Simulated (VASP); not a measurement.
These are vdW-DF2, VASP's PBE PAW potentials (set 64) (plane waves; VASP 6.6.1) values and carry that method's errors.

Input for VASP

### POSCAR
```
Mg3Sb2
1.0
  2.3367718139  -4.0474076778   0.0000000000
  2.3367718139   4.0474076778   0.0000000000
  0.0000000000   0.0000000000   7.5047623586
Mg Sb
3 2
Direct
  0.0000000000   0.0000000000   0.0000000000
  0.3333330000   0.6666670000   0.6311496480
  0.6666670000   0.3333330000   0.3688503520
  0.3333330000   0.6666670000   0.2316527614
  0.6666670000   0.3333330000   0.7683472386
```

File KPOINTS:
```
Automatic mesh
0
Gamma
6 6 3
0 0 0
```

INCAR:
```
ENCUT  =  520
LREAL  =  F   ! projection in real space or not
ZAB_VDW  =  -1.8867
IBRION  =  2   ! conjugate gradients
LCHARG  =  F
ISMEAR  =  0   ! Gaussian
SIGMA  =  0.05   ! width (eV)
NELM  =  100
SYSTEM  =  Mg3Sb2
LUSE_VDW  =  T
PREC  =  Accurate
NSW  =  30
GGA  =  ML
EDIFF  =  1E-7   ! SCF stop (eV)
LASPH  =  T   ! aspherical one-centre terms
ISIF  =  4   ! ions and shape, fixed volume
EDIFFG  =  -0.01   ! ionic stop
LMAXMIX  =  4   ! l cut-off of mixed one-centre charges
AGGAC  =  0.0
ALGO  =  Normal   ! blocked Davidson
LWAVE  =  F
```

POTCAR, in this order: Mg Sb (PBE.64 set). Program: vasp_std.

Problem. Predict the energy per atom (σ→0).

Solution. 
* **energy per atom (σ→0)**: -0.929 eV/atom

### OSZICAR
```
...
DAV:   3    -0.464525429859E+01    0.15005E-06   -0.53053E-07   500   0.393E-03    0.188E-04
DAV:   4    -0.464525429785E+01    0.73805E-09   -0.31281E-08   220   0.117E-03
   4 F= -.46452543E+01 E0= -.46452320E+01  d E =-.149475E-03
       N       E                     dE             d eps       ncg     rms          rms(c)
DAV:   1    -0.464527151574E+01   -0.17217E-04   -0.15503E-04   408   0.827E-02    0.230E-03
DAV:   2    -0.464527218830E+01   -0.67256E-06   -0.78084E-06   480   0.183E-02    0.982E-04
DAV:   3    -0.464527216171E+01    0.26592E-07   -0.24546E-07   412   0.387E-03
   5 F= -.46452722E+01 E0= -.46452506E+01  d E =-.178639E-04
```

The compound is Mg3Sb2 in the a-la2o3 structure. This run relaxes it. Symmetry was kept, so distortions that lower it aren't found.
